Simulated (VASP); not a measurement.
# SiH₃I: polarisability of a molecule

SiH₃I, molecule in box, 5 atoms in the cell. LDA; PAW potentials Si, I, H (LDA set).

Vacuum between images (Å): 13; Field step (eV/Å): 0.02; Starting geometry: molecule relaxed first with the same functional.

## Input

INCAR.step1:
```
SYSTEM = SiH3I
PREC = Accurate ; ENCUT = 380
EDIFF = 1E-8 ; ISMEAR = 0
SIGMA = 0.01 ; LREAL = .FALSE.
LASPH = .TRUE. ; ALGO = Normal
NELM = 120 ; LWAVE = .FALSE.
LCHARG = .FALSE. ; GGA = CA
ISYM = 0 ; LDIPOL = .TRUE.
IDIPOL = 1 ; DIPOL = 0.5 0.5 0.5
EFIELD = -0.02
```

INCAR.step2, as INCAR.step1 but for:
```
- EFIELD = -0.02
+ EFIELD = 0.02
```

INCAR.step3, as INCAR.step2 but for:
```
- IDIPOL = 1
- EFIELD = 0.02
+ IDIPOL = 2
+ EFIELD = -0.02
```

INCAR.step4, as INCAR.step3 but for:
```
- EFIELD = -0.02
+ EFIELD = 0.02
```

INCAR.step5, as INCAR.step4 but for:
```
- IDIPOL = 2
- EFIELD = 0.02
+ IDIPOL = 3
+ EFIELD = -0.02
```

INCAR.step6, as INCAR.step5 but for:
```
- EFIELD = -0.02
+ EFIELD = 0.02
```

KPOINTS:
```
Automatic mesh
0
Gamma
  1 1 1
  0 0 0
```

POSCAR:
```
SiH3I
1.0
   16.0500000000      0.0000000000      0.0000000000
    0.0000000000     16.0500000000      0.0000000000
    0.0000000000      0.0000000000     16.0500000000
Si I H
1 1 3
Direct
    0.4663940323      0.4876109972      0.5002910447
    0.5949753794      0.4260193985      0.5508661105
    0.4050246206      0.4888204515      0.5699916342
    0.4346952727      0.4358533961      0.4300083658
    0.4845239134      0.5739806015      0.4714596965
```

Commands (each step's output is kept before the next begins):
```
cat potpaw_LDA.64/Si/POTCAR potpaw_LDA.64/I/POTCAR potpaw_LDA.64/H/POTCAR > POTCAR
cp INCAR.step1 INCAR
mpirun -np 4 vasp_gam > vasp.out
rm WAVECAR CHG
cp INCAR.step2 INCAR
mpirun -np 4 vasp_gam > vasp.out
rm WAVECAR CHG
cp INCAR.step3 INCAR
mpirun -np 4 vasp_gam > vasp.out
rm WAVECAR CHG
cp INCAR.step4 INCAR
mpirun -np 4 vasp_gam > vasp.out
rm WAVECAR CHG
cp INCAR.step5 INCAR
mpirun -np 4 vasp_gam > vasp.out
rm WAVECAR CHG
cp INCAR.step6 INCAR
mpirun -np 4 vasp_gam > vasp.out
```

## Result

- Mean polarisability (Å³): 9.78
- Along x, y and z of the box (Å³): 11.21, 9.16, 8.96

VASP 6.6.1 took 168 s on 4 cores (Intel Xeon 6975P-C (Granite Rapids)), a shared host.
